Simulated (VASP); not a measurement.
Input of a VASP 6.6.1 run:

File INCAR:

```
SYSTEM = GaSi2P
PREC = Accurate
ENCUT = 520
EDIFF = 1E-7
ISMEAR = 0
SIGMA = 0.05
LREAL = .FALSE.
LASPH = .TRUE.
NELM = 80
ALGO = Normal
ISIF = 2
LWAVE = .FALSE.
LCHARG = .TRUE.
GGA = PE
LVHAR = .TRUE.
KPAR = 8
```

The input KPOINTS:

```
Automatic mesh
0
G
  6 4 2
  0 0 0
```

Contents of POSCAR:

```
GaSi2P
1.0
    3.8520799298      0.0000000000      0.0000000000
    0.0000000000      5.4476636800      0.0000000000
    0.0000000000      0.0000000000     15.4083304734
Ga P Si
4 4 8
Direct
    0.0000000000      0.0000000000      0.0000000000
    0.5000000000      0.5000000000      0.1251999677
    0.0000000000      0.0000000000      0.2503999354
    0.5000000000      0.5000000000      0.3755999031
    0.0000000000      0.2500000000      0.1251999677
    0.5000000000      0.7500000000      0.0000000000
    0.0000000000      0.2500000000      0.3755999031
    0.5000000000      0.7500000000      0.2503999354
    0.0000000000      0.0000000000      0.5007998708
    0.5000000000      0.5000000000      0.6255999031
    0.0000000000      0.2500000000      0.6255999031
    0.5000000000      0.7500000000      0.5007998708
    0.0000000000      0.0000000000      0.7503999354
    0.5000000000      0.5000000000      0.8751999677
    0.0000000000      0.2500000000      0.8751999677
    0.5000000000      0.7500000000      0.7503999354
```

Potentials or basis: VASP PAW PBE potentials, release 64 (Ga_d, P, Si).

The run is started by

```sh
$ cat potpaw_PBE.64/Ga_d/POTCAR potpaw_PBE.64/P/POTCAR potpaw_PBE.64/Si/POTCAR > POTCAR
$ mpirun -np 8 vasp_std > vasp.out
```

Q: Predict the band gap on the k mesh.

A: 0.83 eV, indirect (least direct gap 0.85 eV).

Q: Estimate the pressure.

A: 1.9 GPa.

Q: What does it give for the largest force?

A: 0.739 eV/Å.

Forces in eV/Å, atoms in the order of the input:
```
Ga   0.000 -0.013  0.043
Ga   0.000 -0.029 -0.016
Ga   0.000 -0.029  0.020
Ga   0.000  0.006 -0.008
P    0.000 -0.158  0.167
P    0.000 -0.621 -0.354
P    0.000 -0.632  0.383
P    0.000 -0.157 -0.165
Si   0.000  0.302 -0.271
Si   0.000  0.050  0.092
Si   0.000  0.116 -0.136
Si   0.000  0.345  0.158
Si   0.000  0.049 -0.093
Si   0.000  0.291  0.246
Si   0.000  0.366 -0.197
Si   0.000  0.114  0.132
```

A hybrid or GW would open this gap; PBE tends to underestimate it.

Run time: the VASP run behind this (16 atoms in its input) took 5.6 min of wall time on 8 MPI ranks of AMD EPYC 7R43 (Zen 3). The host was shared with other jobs, which can slow a run.
